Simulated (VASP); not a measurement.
VASP runs on Ga (alpha) share one base input (PBE GGA, plane waves, VASP's PBE PAW potentials (set 64)) and change the settings named in each case.

### POSCAR
```
Ga
1.0
  2.3052000000  -3.9066000000   0.0000000000
  2.3052000000   3.9066000000   0.0000000000
  0.0000000000   0.0000000000   4.6206000000
Ga
4
Cartesian
  2.3052000000   2.6963353200   4.2463314000
  2.3052000000   1.2102646800   1.9360314000
  2.3052000000  -1.2102646800   2.6845686000
  2.3052000000  -2.6963353200   0.3742686000
```

### INCAR
```
ALGO = Normal
EDIFF = 1E-6
ENCUT = 400
GGA = PE
ISIF = 2
ISMEAR = 1
LASPH = .TRUE.
LCHARG = .FALSE.
LMAXMIX = 4
LREAL = .FALSE.
LWAVE = .FALSE.
NELM = 100
PREC = Accurate
SIGMA = 0.1
SYSTEM = Ga
```

### KPOINTS
```
Automatic mesh
0
Gamma
7 7 6
0 0 0
```

POTCAR, in this order: Ga_d (PBE.64 set). Program: vasp_std.

| change | E(σ→0) (eV/atom) | pressure (GPa) | largest force (eV/Å) | −TS (eV) | electronic steps |
|---|---|---|---|---|---|
| base run | -2.9006 | -1.39 | 0.105 | -0.0014 | 13 |
| AMIX = 0.6, BMIX = 3.0, IMIX = 1 | -2.9006 | -1.35 | 0.105 | -0.0014 | 24 |
| AMIX = 0.2, BMIX = 0.0001, IMIX = 4 | -2.9006 | -1.42 | 0.105 | -0.0014 | 13 |
| AMIX = 0.05, BMIX = 1.0, IMIX = 4 | -2.9006 | -0.45 | 0.104 | -0.0014 | 14 |
| AMIX = 1.0, BMIX = 0.0001, IMIX = 1 (not converged) | -439.0172 | 6946.52 | 5.526 | 0.0000 | 100 |
| AMIX = 0.6, BMIX = 1.0, IMIX = 1 | -2.9006 | -1.36 | 0.105 | -0.0014 | 14 |

Mixing settings change the path to self-consistency, not the converged state. The pressure of -0.45 GPa at AMIX = 0.05 is a numerical artefact: the run stopped on its energy criterion while the density still had a small error, which the pressure feels more than the energy does. A tighter EDIFF should bring the pressures together.

Left out are runs that ran out of time, are held back, or changed the cell or the kind of run, fixed moments of cells without a moment, rows past the twelfth, gaps on odd meshes, pressures of charged cells and columns that move by less than the noise.

The compound is Ga in the alpha structure. The cell was not relaxed at this level, forces remain on its atoms.
